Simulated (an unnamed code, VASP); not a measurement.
One calculation of HoMoN2, two programs

```
Ho Mo N
1.0
     3.97763    0.00000    0.00000
     0.00000    3.97763    0.00000
     0.00000    0.00000    3.24233
Ho Mo N
1 1 2
Cartesian
  1.9888 1.9888 0.0000
  0.0000 0.0000 1.6212
  1.9888 0.0000 1.6212
  0.0000 1.9888 1.6212
```

Alike in both runs: functional PBE; k mesh 3 × 3 × 4; occupations gaussian, width 0.15 eV; collinear spin.

The unnamed code relaxed the structure, and its values are those at the end. VASP's run is a single point on that final structure, the one shown.

|  | VASP | unnamed code |
| --- | --- | --- |
| version | VASP 6.6.1 | unnamed code |
| potentials or method | VASP PAW PBE potentials, release 64 (Ho, Mo_sv, N) | scalar-relativistic, plane waves, PAW |
| plane-wave cutoff (eV) | 520 | 690 |
| valence electrons in the cell | 45 | 35 |

```csv
,VASP,unnamed code,unnamed code less VASP
gap on the k mesh at the Fermi level (eV),none,none,-
pressure (GPa),2.2,-0.1,-2.32
net moment per atom (μB),0.05,0.00,-0.054
size of the moment on the site where the two differ most (μB),0.07,0.00,-0.075
```

Site moments also hang on the region over which each program counts them. A gap of «none» marks a metal or a gap that the smearing closes. The two sets of potentials don't hold the same shells in valence. The unnamed code warned: «seeded_moment_not_kept».

Caveats: the k mesh is coarse (spacing up to 0.53 Å⁻¹), so the values aren't converged; the magnetic or orbital state may not be the lowest; spin-orbit coupling is left out, which moves the levels of the heavy elements; without U or exact exchange the f levels are misplaced, which can close gaps and shift moments and volumes. The state reached can hang on the start; a lower one may exist.

Run times:

|  | unnamed code | VASP |
| --- | --- | --- |
| wall time | 69 s | not given |
| run on | 1 thread | 1 core |
| processor | Arm Neoverse N1 | Intel Xeon Platinum 8559C (Emerald Rapids) |
| launch command | `dft run input.yaml --threads 1 --pin off --max-ram 2816MiB --backend cpu --events-out ev --progress --plain --runs-dir out` | `mpirun -np 1 vasp_std > vasp.out` |

Each time is that of a single run on a shared host, so it is rough. The unnamed code's time covers its whole relaxation, of 7 steps. The unnamed code was a development build.
